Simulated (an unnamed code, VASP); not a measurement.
# AlZnInSe2S2: VASP beside the unnamed code, part 2 of 2

One calculation is typed for both programs; each brings its own data sets. How far apart do they land? The cell is invented: As first built, before any earlier steps moved the atoms or strained the cell (in the runner's words): In for half of the Al in the Al2ZnSe2S2 structure of space group C2. It may not be a known or stable phase. The cell is taken from a series of runs on this material, whose earlier steps may have relaxed, scaled, displaced or heated it; both programs get it as it stands.

VASP 6.6.1 and the unnamed code.

So far. Step 3 (VASP: single point, LDA, pair 1): The run ends at a pressure of 0.02 GPa, with forces up to 0.023 eV/Å.

### Step 5. The unnamed code: single point, LDA, pair 2

Level of this step: the unnamed code beside VASP: Kohn-Sham DFT, plane waves, LDA (unnamed code).

With cell and atoms fixed, the geometry can't cause a difference; cores, projectors, grids and the points listed under the comparison can.

The cell is taken from a series of runs on this material, whose earlier steps may have relaxed, scaled, displaced or heated it; both programs get it as it stands.

Contents of input.yaml:

```yaml
crystal:
  lattice:
    - [3.7602791971, -5.5040379978, -0.0102191924]
    - [3.7602791971, 5.5040379978, -0.0102191924]
    - [-3.7482293482, 0.0, 3.8203551566]
  atoms:
    - { symbol: Al, position: [0.4952090386, 0.5047909614, 0.0] }
    - { symbol: In, position: [0.2528510089, 0.7471489911, 0.5] }
    - { symbol: Zn, position: [0.995234896, 0.004765104, 0.0] }
    - { symbol: Se, position: [0.8388928566, 0.5855825055, 0.4933137392] }
    - { symbol: Se, position: [0.4144174945, 0.1611071434, 0.5066862608] }
    - { symbol: S, position: [0.6418605737, 0.8884663684, 1.0402623969] }
    - { symbol: S, position: [0.1115336316, 0.3581394263, -0.0402623969] }
kpoints:
  mp_grid: { grid: [6, 6, 6] }
  band_path: { path: [VBM, CBM], npoints: 30 }
scf:
  occupations: { method: fixed }
hamiltonian:
  xc: lda
output:
  eigenvalues: true
  write_potential: true
  write_density: true
  volumetric_format: npy
```

Launch:

```bash
$ dft run input.yaml --threads 2 --pin off --max-ram 4096MiB --backend cpu --events-out ev --progress --plain --runs-dir out
```

Numbers of over 12 decimals in the logs are rounded to 6 here.

What it wrote:

```text
[...]
Crystal: 7 atoms, lattice volume = 157.716 Å³
Basis set: ecut = 420 eV, 3051 PW (Γ)
Bands: 44, of which v1, the nominal top of the filled ones, is band 36 counted from 1 (35 counted from 0)
Symmetry: 2 space group operations
[...]
k-points: 68 of 216 (time reversal used)
[...]
--- Band table (eV; the first three rows and the last of 68) ---
  k-point 0: bands = [... 32 lower, 4.1612, 6.0391, 6.0437, 6.3115, 7.9087, 8.7372, 9.2266, 10.8858, ... 4 higher]
  k-point 1: bands = [... 32 lower, 4.3374, 4.9459, 5.6864, 6.3040, 8.6791, 9.0493, 10.3763, 10.8257, ... 4 higher]
  k-point 2: bands = [... 32 lower, 4.7236, 4.8877, 5.0937, 6.2538, 8.9097, 9.6728, 10.1664, 11.0795, ... 4 higher]
  k-point 67: bands = [... 32 lower, 5.0829, 5.5419, 5.7247, 6.2449, 8.5528, 8.9143, 10.5329, 11.1480, ... 4 higher]
[key lines of the parts left out:]
SCF converged after 8 iterations
Free energy (F): -21727.108085 eV
Fermi energy:    6.311516 eV
```

Elapsed: 62 s, on 2 threads of Arm Neoverse V2, shared host; peak memory 0.62 GiB.

### Step 6. VASP: single point, LDA, pair 2

The same cell, functional (in two slightly different forms) and mesh now go to VASP, with its own data sets.

Contents of INCAR:

```
SYSTEM = AlZnInSe2S2
PREC = Accurate
ENCUT = 400
EDIFF = 1E-06
NELM = 120
ISMEAR = 0
SIGMA = 0.01
LREAL = .FALSE.
ALGO = Normal
GGA = PW92
NBANDS = 33
LORBIT = 11
LWAVE = .FALSE.
LCHARG = .FALSE.
ISIF = 2
LASPH = .TRUE.
GGA_COMPAT = .FALSE.
EFERMI = MIDGAP
KPAR = 2
```

Contents of POSCAR:

```
AlZnInSe2S2
1.0
    3.7602791971     -5.5040379978     -0.0102191924
    3.7602791971      5.5040379978     -0.0102191924
   -3.7482293482      0.0000000000      3.8203551566
Al In Zn Se S
1 1 1 2 2
Direct
    0.4952090386      0.5047909614      0.0000000000
    0.2528510089      0.7471489911      0.5000000000
    0.9952348960      0.0047651040      0.0000000000
    0.8388928566      0.5855825055      0.4933137392
    0.4144174945      0.1611071434      0.5066862608
    0.6418605737      0.8884663684      0.0402623969
    0.1115336316      0.3581394263      0.9597376031
```

Contents of KPOINTS:

```
Automatic mesh
0
Gamma
6 6 6
0 0 0
```

The projector-augmented-wave data sets are Al, In_d, Zn, Se and S (LDA family, release 64).

Launch:

```bash
$ mpirun -np 2 vasp_std
```

What it wrote:

```text
[banner, memory and clock lines left out]
running    2 mpi-ranks, on    1 nodes
[...]
[... a notice as in an earlier step ...]

 LDA part: xc-table for (Slater(with rela. corr.)+PW92), standard interpolation
 POSCAR, INCAR and KPOINTS ok, starting setup
[...]
entering main loop
       N       E                     dE             d eps       ncg     rms          rms(c)
DAV:   1     0.378167107667E+03    0.37817E+03   -0.19959E+04  4488   0.136E+03
DAV:   2     0.164906552739E+02   -0.36168E+03   -0.34827E+03  4819   0.338E+02
DAV:   3    -0.314299254119E+02   -0.47921E+02   -0.47250E+02  5511   0.131E+02
DAV:   4    -0.335330761133E+02   -0.21032E+01   -0.20934E+01  5511   0.294E+01
[...]
DAV:  12    -0.321905452482E+02    0.64966E-04   -0.16048E-04  6857   0.115E-01    0.515E-02
DAV:  13    -0.321905455701E+02   -0.32185E-06   -0.85739E-05  5282   0.434E-02    0.981E-03
DAV:  14    -0.321905456650E+02   -0.94952E-07   -0.39297E-06  5624   0.234E-02
   1 F= -.32190546E+02 E0= -.32190546E+02  d E =0.000000E+00
```

Parts of OUTCAR (step 6):

```text
  Total        0.0183966      0.0152750      0.0363911      0.0000000      0.0000000     -0.0013441
  in kB        0.1868840      0.1551734      0.3696830      0.0000000      0.0000000     -0.0136540
  external PRESSURE =       0.2372468 kB  Pullay stress =       0.0000000 kB

 POSITION                                       TOTAL-FORCE (eV/Angst)
 -----------------------------------------------------------------------------------
      3.76028      0.05274     -0.01022         0.000000      0.022999     -0.000000
      1.88616      2.72063      1.89996         0.000000     -0.019751     -0.000000
      3.76028     -5.45158     -0.01022         0.000000      0.017256      0.000000
      3.50737     -1.39423      1.87008        -0.015319     -0.014096     -0.006578
      0.26496     -1.39423      1.92984         0.015319     -0.014096      0.006578
      5.60354      1.35733      0.13818        -0.017093      0.003844      0.000988
     -1.83121      1.35733      3.66174         0.017093      0.003844     -0.000988
 -----------------------------------------------------------------------------------
    total drift:                                0.000000      0.000015     -0.000000

  FREE ENERGIE OF THE ION-ELECTRON SYSTEM (eV)
  ---------------------------------------------------
  free  energy   TOTEN  =       -32.1905456650 eV

  energy  without entropy=      -32.1905456650  energy(sigma->0) =      -32.19054567

[... 1 part as in an earlier step ...]

[... 2 further parts left out ...]
[key lines of the parts left out:]
E-fermi :   4.2936
```

The run ends at a pressure of 0.02 GPa, with forces up to 0.023 eV/Å.

### Step 7. Side by side

What differs besides the data sets and the points named for the pairs above, as far as they apply: the data sets hold 72 valence electrons in the unnamed code (on its default PAW (the set named soft_2) files) and 52 in VASP. Total energies have different zeros and are not compared.

The two programs side by side:

| quantity | unnamed code | VASP | difference |
| --- | --- | --- | --- |
| gap on the k mesh (eV) | 1.597 | 1.613 | -0.016 |

A gap on the mesh is an upper bound, since the band edges may lie between its points.

### Step 8. What came out

```json
{"difference in gap on the k mesh (single point, LDA, pair 1)": "-0.016 eV", "difference in gap on the k mesh (single point, LDA, pair 2)": "-0.016 eV"}
```

What this shows: The difference in gap on the k mesh is -0.016 eV (single point, LDA, pair 1), within the 0.08 eV picked in this series as the mark of a large difference. The data sets hold unlike numbers of valence electrons (72 in the unnamed code and 52 in VASP), so part of the differences may come from the potentials. Such differences can come from data sets, numerical settings and the points named under the comparisons, not from the functional's error against experiment.

[Lines on the potential files, build, host, timing and source positions are cut from VASP's logs without a mark.]

[Logs are printed without paths, hosts, clocks, repeated set-up lines and the standing remarks that a program may print on its own settings, such as how far it seeks lower states.]

[Hosts, paths, dates, database ids (printed as entryN), source tags and the programs' standing remarks are cut or masked in the printed files.]

[VASP runs that did not converge can be left out without a line of their own.]
